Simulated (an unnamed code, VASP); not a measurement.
# Li10Br3Cl7: VASP beside the unnamed code

Wanted: the spread between two codes on one cell, functional and k mesh. The structure shown is the end of the unnamed-code relaxation below.

Method: plane waves, with VASP 6.6.1 beside it; single point at PBE, in the unnamed code.

**1. The structure**

The cell holds 160 atoms: 80 Li, 56 Cl and 24 Br. Cell: a = 10.658 Å, b = 10.658 Å, c = 29.769 Å, α = 90.0°, β = 90.0°, γ = 90.0°. It derives from LiCl (rocksalt LiCl). The structure's axis is c.

**2. The unnamed code: relaxation, PBE**

The unnamed code runs on its default PAW (the set named soft_2) files.

This run makes the geometry at which the two programs are then compared.

input.yaml

```yaml
crystal:
  lattice:
    - [10.658, 0.0, 0.0]
    - [0.0, 10.658, 0.0]
    - [0.0, 0.0, 29.7692]
  atoms:
    - { symbol: Li, position: [0.00674, 0.02003, 0.9834] }
    - { symbol: Cl, position: [0.25834, 0.99963, 0.99898] }
    - { symbol: Li, position: [0.02083, 0.24909, 0.09588] }
    - { symbol: Cl, position: [0.23867, 0.27619, 0.10076] }
    - { symbol: Li, position: [0.25039, 0.03522, 0.08222] }
    - { symbol: Cl, position: [0.99313, 0.01537, 0.0979] }
    - { symbol: Li, position: [0.26766, 0.23373, 0.99103] }
    - { symbol: Cl, position: [0.02387, 0.2547, 0.00484] }
    - { symbol: Li, position: [0.01761, 0.98534, 0.18697] }
    - { symbol: Br, position: [0.27092, 0.9876, 0.19592] }
    - { symbol: Li, position: [0.01218, 0.24335, 0.29027] }
    - { symbol: Cl, position: [0.28731, 0.25439, 0.30318] }
    - { symbol: Li, position: [0.29713, 0.9649, 0.29686] }
    - { symbol: Br, position: [0.04362, 0.98843, 0.29195] }
    - { symbol: Li, position: [0.24627, 0.27277, 0.18511] }
    - { symbol: Cl, position: [0.99965, 0.22684, 0.19153] }
    - { symbol: Li, position: [0.02993, 0.52105, 0.00345] }
    - { symbol: Cl, position: [0.26438, 0.508, 0.99306] }
    - { symbol: Li, position: [0.02216, 0.77099, 0.08768] }
    - { symbol: Cl, position: [0.25076, 0.74672, 0.0898] }
    - { symbol: Li, position: [0.28074, 0.51846, 0.10079] }
    - { symbol: Br, position: [0.99919, 0.50342, 0.09749] }
    - { symbol: Li, position: [0.26287, 0.75623, 0.99249] }
    - { symbol: Br, position: [0.99631, 0.76831, 0.00027] }
    - { symbol: Li, position: [0.99471, 0.49843, 0.17747] }
    - { symbol: Cl, position: [0.24228, 0.51759, 0.18853] }
    - { symbol: Li, position: [0.01442, 0.76973, 0.29524] }
    - { symbol: Cl, position: [0.2685, 0.73205, 0.29589] }
    - { symbol: Li, position: [0.26298, 0.50376, 0.27517] }
    - { symbol: Br, position: [0.01278, 0.49149, 0.30136] }
[... 124 atom lines left out ...]
    - { symbol: Li, position: [0.53518, 0.7625, 0.90269] }
    - { symbol: Cl, position: [0.77984, 0.78833, 0.90622] }
    - { symbol: Li, position: [0.78115, 0.50678, 0.92427] }
    - { symbol: Cl, position: [0.53259, 0.51454, 0.91587] }
    - { symbol: Li, position: [0.77576, 0.79143, 0.80766] }
    - { symbol: Cl, position: [0.55361, 0.74266, 0.81397] }
kpoints:
  mp_grid: { grid: [1, 1, 1] }
hamiltonian:
  xc: pbe
scf:
  occupations: { method: fixed }
output:
  forces: true
relax:
  f_tol: 0.05
  max_steps: 163
```

Run with:

```console
> dft run input.yaml --threads 4 --pin off --max-ram 8192MiB --backend cpu --events-out ev --progress --plain --runs-dir out
```

Numbers of over 12 decimals in the logs are rounded to 6 here.

Output:

```text
Engine: dft, aarch64-unknown-linux-gnu
Pseudopotentials: kind: paw
Pseudopotential: Li, paw, valence charge 3, recommended cutoff 420 eV (normal), Li.paw
Pseudopotential: Cl, paw, valence charge 7, recommended cutoff 420 eV (normal), Cl.paw
Pseudopotential: Br, paw, valence charge 7, recommended cutoff 420 eV (normal), Br.paw
Functional definition: PBE
  parameter kappa = 0.804
  parameter beta = 0.066725
  exchange = pbe_x(kappa = kappa, mu = beta*pi^2/3)
  correlation = pbe_c(beta = beta)
Crystal: 160 atoms, lattice volume = 3381.572 Å³
Basis set: ecut = 420 eV, 66063 PW (Γ), exchange–correlation on 144×144×400 points (8 copies of the dense FFT grid, shifted against one another)
Bands: 560, of which v1, the nominal top of the filled ones, is band 400 counted from 1 (399 counted from 0)
Symmetry: 1 space group operations
Space group: P1 (ITA 1), of the structure as read, at distance tolerance 1.5e-4 Å
k-points: 1
Non-local potential: Li, projectors of the file, l = 0: 3, l = 1: 2, l = 2: 1
Non-local potential: Cl, projectors of the file, l = 0: 2, l = 1: 2, l = 2: 2
Non-local potential: Br, projectors of the file, l = 0: 2, l = 1: 2, l = 2: 2
PAW form: soft (Blöchl's): semilocal exchange-correlation on the pseudo side does not see the compensation charge
PAW one-centre angular grid: Li, 110 points (default); XC on 64 Gauss nodes
PAW one-centre angular grid: Cl, 110 points (default); XC on 64 Gauss nodes
PAW one-centre angular grid: Br, 110 points (default); XC on 64 Gauss nodes
Initial density: superposition of atomic densities (neutral atoms: chi_scale 0, normalization atom), corrected by the library's trained network
Initial wavefunctions: pseudopotential atomic-orbital guess
Functional: x = pbe(κ = 0.804, μ = 0.219515), c = pbe(β = 0.066725)
SCF iter   1: F=—  HF=-143889.674884 eV  |F-HF|=—  |Δ(HF+E_count)|=         —  Δρ=4.99e-4  dr2=8.07e-2  ethr=1.77e-3  ⟨swp⟩=5.0  Hψ=1637  notcnv=0  defer=157
preconditioner: auto → Resta (q_TF=auto, 2.146 Å⁻¹)  ε∞=2.7  [insulator: Δε(μ)=4.379 eV  Ē_g=12.272 eV  n_scr=584 (ndim 8)  ℏωp=16.2 eV  f_vac=0.011  ε∞_Penn≈2.7]
SCF iter   2: F=—  HF=-143889.621120 eV  |F-HF|=—  |Δ(HF+E_count)|=   5.38e-2  Δρ=3.30e-4  dr2=1.90e-2  ethr=1.01e-5  ⟨swp⟩=4.0  Hψ=893  notcnv=0  defer=158
SCF iter   3: F=—  HF=-143889.613166 eV  |F-HF|=—  |Δ(HF+E_count)|=   7.95e-3  Δρ=1.65e-4  dr2=2.20e-3  ethr=2.37e-6  ⟨swp⟩=4.0  Hψ=627  notcnv=0  defer=124
automatic band count: iteration 3 solves 526 bands in place of 560: the levels show a gap, and the empty bands left out lie too high to hold charge; the band table lists the bands solved (type scf.n_extra_bands for more)
SCF iter   4: F=—  HF=-143889.612735 eV  |F-HF|=—  |Δ(HF+E_count)|=   4.32e-4  Δρ=6.02e-5  dr2=1.49e-4  ethr=2.76e-7  ⟨swp⟩=2.0  Hψ=768  notcnv=0  defer=124
iter 5 did not close the SCF: its close was put off for the readings that it lacked (scf_convergence_deferred on its scf_iter line)
SCF iter   5: F=-143889.612785 eV  HF=-143889.612785 eV  |F-HF|=5.97e-8  |Δ(HF+E_count)|=   5.02e-5  Δρ=1.27e-5  dr2=1.17e-5  ethr=1.86e-8  ⟨swp⟩=2.0  Hψ=632  notcnv=0  defer=124
SCF iter   6: F=-143889.612789 eV  HF=-143889.612789 eV  |F-HF|=7.31e-8  |Δ(HF+E_count)|=   3.95e-6  Δρ=4.69e-6  dr2=7.48e-7  ethr=1.47e-9  ⟨swp⟩=1.0  Hψ=1201  notcnv=0
SCF 1 converged in 6 iterations: F = -143889.612789 eV  dr2 = 7.48e-7
  greatest PAW one-centre occupation: 1.000 electrons in one spin orbital (limit 2), on the Li atom at site 130 (counted from 0), in its partial waves of l = 0
relax step   1: F+E_penalty+E_count = -143889.61278862 eV  Δ(F+E_penalty+E_count) = +0.000e0 eV  max|allowed force component| = 6.989e-1 eV/Å  Δτ_max = 0.0000 Å  (6 SCF iters, dr2 threshold 6.25e-5 eV, accepted)
Initial density: handed on by an earlier stage of this run
Initial wavefunctions: those handed on with the density
iter 1 solved again at ethr=8.99e-5 eV; its pass at ethr=3.10e-3 eV (dr2=7.19e-1 eV) is discarded
SCF iter   1: F=—  HF=-143893.057983 eV  |F-HF|=—  |Δ(HF+E_count)|=         —  Δρ=5.56e-3  dr2=7.16e-1  ethr=8.99e-5  ⟨swp⟩=2.0  Hψ=1475  notcnv=0  defer=124
automatic band count: iteration 1 solves 526 bands in place of 560: the levels show a gap, and the empty bands left out lie too high to hold charge; the band table lists the bands solved (type scf.n_extra_bands for more)
preconditioner: auto → Resta (q_TF=auto, 2.146 Å⁻¹)  ε∞=2.9  [insulator: Δε(μ)=4.586 eV  Ē_g=11.813 eV  n_scr=584 (ndim 8)  ℏωp=16.2 eV  f_vac=0.010  ε∞_Penn≈2.9]
SCF iter   2: F=—  HF=-143893.129728 eV  |F-HF|=—  |Δ(HF+E_count)|=   7.17e-2  Δρ=2.99e-3  dr2=1.93e-1  ethr=8.95e-5  ⟨swp⟩=3.0  Hψ=651  notcnv=0  defer=124
SCF iter   3: F=—  HF=-143893.185884 eV  |F-HF|=—  |Δ(HF+E_count)|=   5.62e-2  Δρ=3.23e-4  dr2=4.39e-3  ethr=2.41e-5  ⟨swp⟩=4.0  Hψ=811  notcnv=0  defer=124
[...]
- { symbol: Li, position: [0.768538, 0.779692, 0.00505742] }
    - { symbol: Cl, position: [0.525727, 0.761729, 1.008667] }
    - { symbol: Li, position: [0.533384, 0.510197, 0.190242] }
    - { symbol: Cl, position: [0.781085, 0.513835, 0.187398] }
    - { symbol: Li, position: [0.529483, 0.749681, 0.279128] }
    - { symbol: Cl, position: [0.784498, 0.763497, 0.273764] }
    - { symbol: Li, position: [0.771685, 0.530986, 0.280596] }
    - { symbol: Cl, position: [0.528077, 0.512809, 0.275994] }
    - { symbol: Li, position: [0.787825, 0.759932, 0.190766] }
    - { symbol: Br, position: [0.526567, 0.764390, 0.189222] }
    - { symbol: Li, position: [-0.0064275, 0.028324, 0.380077] }
    - { symbol: Cl, position: [0.319727, 1.006667, 0.374605] }
    - { symbol: Li, position: [-0.034437, 0.233718, 0.462664] }
    - { symbol: Cl, position: [0.312183, 0.268502, 0.458614] }
    - { symbol: Li, position: [0.287006, 0.048632, 0.453854] }
    - { symbol: Cl, position: [0.063981, 0.025502, 0.462244] }
    - { symbol: Li, position: [0.318662, 0.291863, 0.374610] }
    - { symbol: Cl, position: [-0.010044, 0.266708, 0.382871] }
    - { symbol: Li, position: [0.00431464, 1.015277, 0.616520] }
    - { symbol: Cl, position: [0.237684, 0.018887, 0.610146] }
    - { symbol: Li, position: [0.299730, 0.230264, 0.623836] }
    - { symbol: Br, position: [0.233548, 0.228502, 0.710528] }
    - { symbol: Li, position: [0.252902, 0.981326, 0.691978] }
    - { symbol: Br, position: [-0.014585, -0.058211, 0.697741] }
    - { symbol: Li, position: [0.732551, 0.264658, 0.575941] }
    - { symbol: Br, position: [-0.042382, 0.253049, 0.611188] }
    - { symbol: Li, position: [0.024179, 0.00472798, 0.835763] }
    - { symbol: Br, position: [0.266412, 0.030897, 0.825098] }
    - { symbol: Li, position: [0.00444736, 0.282414, 0.905011] }
    - { symbol: Cl, position: [0.284639, 0.282467, 0.924387] }
    - { symbol: Li, position: [0.271018, 0.059570, 0.914172] }
    - { symbol: Cl, position: [0.026909, 0.045441, 0.917399] }
    - { symbol: Li, position: [0.288772, 0.266384, 0.798577] }
    - { symbol: Cl, position: [0.00798481, 0.294322, 0.824014] }
    - { symbol: Li, position: [0.025830, 0.505539, 0.366582] }
    - { symbol: Cl, position: [0.254694, 0.512931, 0.381326] }
    - { symbol: Li, position: [0.035245, 0.803779, 0.465455] }
    - { symbol: Cl, position: [0.225291, 0.693050, 0.494061] }
    - { symbol: Li, position: [0.217734, 0.480237, 0.462391] }
    - { symbol: Cl, position: [-0.00262549, 0.441971, 0.491706] }
    - { symbol: Li, position: [0.290534, 0.756244, 0.361431] }
    - { symbol: Br, position: [0.040023, 0.767634, 0.378136] }
    - { symbol: Li, position: [0.053752, 0.437265, 0.570123] }
    - { symbol: Cl, position: [0.279164, 0.429394, 0.583610] }
    - { symbol: Li, position: [1.068266, 0.717367, 0.686594] }
    - { symbol: Cl, position: [0.287973, 0.749679, 0.703209] }
    - { symbol: Li, position: [0.276809, 0.528888, 0.728630] }
    - { symbol: Cl, position: [0.046525, 0.520317, 0.723580] }
[...]
- { symbol: Br, position: [0.024407, 0.662122, 0.603509] }
[...]
- { symbol: Cl, position: [0.301197, 0.507239, 0.808324] }
[...]
- { symbol: Cl, position: [0.280569, 0.741937, 0.919641] }
[...]
- { symbol: Cl, position: [0.025920, 0.505720, 0.925735] }
[...]
- { symbol: Br, position: [0.037215, 0.752122, 0.829944] }
[...]
- { symbol: Cl, position: [0.763026, -0.00801043, 0.370138] }
[...]
- { symbol: Br, position: [0.733778, 0.196956, 0.490320] }
[...]
- { symbol: Cl, position: [0.475806, 0.951523, 0.497187] }
[...]
- { symbol: Cl, position: [0.550401, 0.295630, 0.375332] }
[...]
- { symbol: Br, position: [0.773165, 0.932710, 0.589917] }
[...]
- { symbol: Br, position: [0.535809, 0.00555481, 0.715415] }
[...]
- { symbol: Br, position: [0.781349, 0.017305, 0.826434] }
[...]
- { symbol: Br, position: [0.524658, 0.026270, 0.920756] }
[...]
- { symbol: Br, position: [0.550066, 0.539709, 0.467271] }
[...]
- { symbol: Cl, position: [0.525538, 0.748844, 0.363433] }
    - { symbol: Li, position: [0.501458, 0.431838, 0.605663] }
    - { symbol: Cl, position: [0.707050, 0.495680, 0.575320] }
    - { symbol: Li, position: [0.484430, 0.700686, 0.669430] }
    - { symbol: Cl, position: [0.709128, 0.703519, 0.682351] }
    - { symbol: Li, position: [0.703293, 0.508399, 0.721742] }
    - { symbol: Cl, position: [0.486192, 0.468412, 0.689780] }
    - { symbol: Li, position: [0.785094, 0.689923, 0.607667] }
    - { symbol: Cl, position: [0.447551, 0.740899, 0.589573] }
    - { symbol: Li, position: [0.517444, 0.482903, 0.832169] }
    - { symbol: Br, position: [0.748094, 0.539226, 0.807040] }
    - { symbol: Li, position: [0.519125, 0.763312, 0.915319] }
    - { symbol: Cl, position: [0.771481, 0.749607, 0.919456] }
    - { symbol: Li, position: [0.765023, 0.514756, 0.928870] }
    - { symbol: Cl, position: [0.529362, 0.507586, 0.914209] }
    - { symbol: Li, position: [0.745758, 0.771834, 0.838402] }
    - { symbol: Cl, position: [0.514529, 0.782340, 0.831966] }
```

Elapsed: 12 min, on 4 threads of Arm Neoverse V2, shared host; peak memory 4.1 GiB.

**3. VASP: single point, PBE**

The same cell, functional and mesh now go to VASP, with its own data sets and cutoff.

Lines of VASP's logs that name or quote its potential files are left out.

INCAR

```
SYSTEM = Li10Br3Cl7
PREC = Accurate
ENCUT = 650
EDIFF = 1E-05
NELM = 100
ISMEAR = 0
SIGMA = 0.01
LREAL = Auto
ALGO = Fast
GGA = PE
NBANDS = 512
LORBIT = 11
LWAVE = .FALSE.
LCHARG = .FALSE.
ISIF = 2
```

POSCAR

```
Li10Br3Cl7
1.0
   10.6580000000      0.0000000000      0.0000000000
    0.0000000000     10.6580000000      0.0000000000
    0.0000000000      0.0000000000     29.7692000000
Li Cl Br
80 56 24
Direct
    0.0272000000      0.0312600000      0.0023000000
    0.0316900000      0.2616700000      0.0961400000
    0.2720600000      0.0196800000      0.0931100000
    0.2709000000      0.2698000000      0.0082100000
    0.0316300000      0.0199100000      0.1837600000
    0.0452600000      0.2620200000      0.2711300000
    0.2919300000      0.0292300000      0.2873500000
    0.2815500000      0.2752200000      0.1793900000
    0.0140300000      0.5045800000      0.0077600000
    0.0377400000      0.7761700000      0.0987700000
    0.2853100000      0.5193100000      0.0969000000
    0.2850300000      0.7697700000      0.0062300000
    0.0301100000      0.5151800000      0.1875500000
    0.0313900000      0.7705700000      0.2759500000
    0.2914600000      0.5171100000      0.2724200000
    0.2737000000      0.7622000000      0.1862800000
    0.5207900000      0.0286700000      0.0081500000
    0.5288900000      0.2739500000      0.0979500000
    0.7858800000      0.0258500000      0.0945200000
    0.7789400000      0.2691200000      0.0080200000
    0.5304100000      0.0243400000      0.1919000000
    0.5236700000      0.2718600000      0.2744700000
    0.7746800000      0.9994800000      0.2855400000
    0.7854200000      0.2761500000      0.1851600000
    0.5270800000      0.5185900000      0.0150700000
    0.5216600000      0.7644700000      0.0956400000
    0.7721900000      0.5117900000      0.0998000000
    0.7685400000      0.7796900000      0.0050600000
    0.5333800000      0.5102000000      0.1902400000
    0.5294800000      0.7496800000      0.2791300000
[... 124 atom lines left out ...]
    0.7731700000      0.9327100000      0.5899200000
    0.5358100000      0.0055500000      0.7154100000
    0.7813500000      0.0173100000      0.8264300000
    0.5246600000      0.0262700000      0.9207600000
    0.5500700000      0.5397100000      0.4672700000
    0.7480900000      0.5392300000      0.8070400000
```

KPOINTS

```
Automatic mesh
0
Gamma
1 1 1
0 0 0
```

The projector-augmented-wave data sets are Li_sv, Cl and Br (PBE family, release 64).

Run with:

```console
> export OMP_NUM_THREADS=5
> mpirun -np 1 vasp_gam
```

Output:

```text
[banner, memory and clock lines left out]
running    1 mpi-ranks, on    1 nodes
[...]
Offloading initialized ...    1 GPUs detected
[...]
LDA part: xc-table for (Slater+PW92), standard interpolation
 POSCAR, INCAR and KPOINTS ok, starting setup
[...]
entering main loop
       N       E                     dE             d eps       ncg     rms          rms(c)
DAV:   1     0.104100403006E+05    0.10410E+05   -0.41512E+05  1024   0.187E+03
DAV:   2     0.109060981193E+04   -0.93194E+04   -0.88390E+04  1336   0.446E+02
DAV:   3    -0.406973803939E+03   -0.14976E+04   -0.14871E+04  1312   0.161E+02
DAV:   4    -0.540541964395E+03   -0.13357E+03   -0.13294E+03  1504   0.524E+01
[...]
RMM:  13    -0.568670871248E+03   -0.20407E-01   -0.12484E-01  1931   0.350E-01    0.131E+00
RMM:  14    -0.568689443857E+03   -0.18573E-01   -0.31721E-01  1839   0.561E-01    0.275E+00
RMM:  15    -0.568715650985E+03   -0.26207E-01   -0.61857E-02  1685   0.310E-01    0.297E+00
WARNING in EDDRMM: call to ZHEGV failed, returncode =   8  4    281
RMM:  16    -0.568718882391E+03   -0.32314E-02   -0.34335E-02  1793   0.234E-01    0.250E+00
RMM:  17    -0.568678354970E+03    0.40527E-01   -0.68449E-02  1769   0.277E-01    0.120E+00
RMM:  18    -0.568672093609E+03    0.62614E-02   -0.16562E-02  1780   0.156E-01    0.986E-01
RMM:  19    -0.568671476127E+03    0.61748E-03   -0.90684E-03  1951   0.103E-01    0.929E-01
[...]
RMM:  25    -0.568665785418E+03   -0.75610E-04   -0.67632E-04  1808   0.281E-02    0.222E-02
RMM:  26    -0.568665827180E+03   -0.41762E-04   -0.33506E-04  1793   0.208E-02    0.405E-03
RMM:  27    -0.568665836504E+03   -0.93241E-05   -0.97736E-05  1343   0.157E-02
   1 F= -.56866584E+03 E0= -.56866584E+03  d E =-.181214E-62
```

Parts of OUTCAR (step 3):

```text
  FREE ENERGIE OF THE ION-ELECTRON SYSTEM (eV)
  ---------------------------------------------------
  free  energy   TOTEN  =      -568.6658365041 eV

  energy  without entropy=     -568.6658365041  energy(sigma->0) =     -568.66583650
```

The run ends at a pressure of -1.02 GPa, with forces up to 0.044 eV/Å.

**4. Comparison**

Known differences besides the PAW data sets themselves: fixed occupations in the unnamed code, narrow Gaussian smearing in VASP; the cutoff is 420 eV in the unnamed code and 650 eV in VASP (PREC = Accurate, projectors in real space); VASP leaves aspherical gradient terms in its spheres out (LASPH is not set), the unnamed code keeps them. Total energies have different zeros and are not compared.

Compared:

```csv
quantity,unnamed code,VASP,difference
gap on the k mesh (eV),4.965,4.969,-0.005
```

At this near-relaxed geometry the largest component of a force difference is 10 meV/Å.

**5. Outcome**

- difference in gap on the k mesh (single point, PBE): -0.0047 eV

What this shows: The difference in gap on the k mesh is -0.0047 eV (single point, PBE), within the 0.08 eV picked in this series as the mark of a large difference. How closely two codes agree says nothing of how well the functional describes the real material.

[Lines on the potential files, build, host, timing and source positions are cut from VASP's logs without a mark.]

[Logs are printed without paths, hosts, clocks, repeated set-up lines and the standing remarks that a program may print on its own settings, such as how far it seeks lower states.]

[Hosts, paths, dates, database ids (printed as entryN), source tags and the programs' standing remarks are cut or masked in the printed files.]
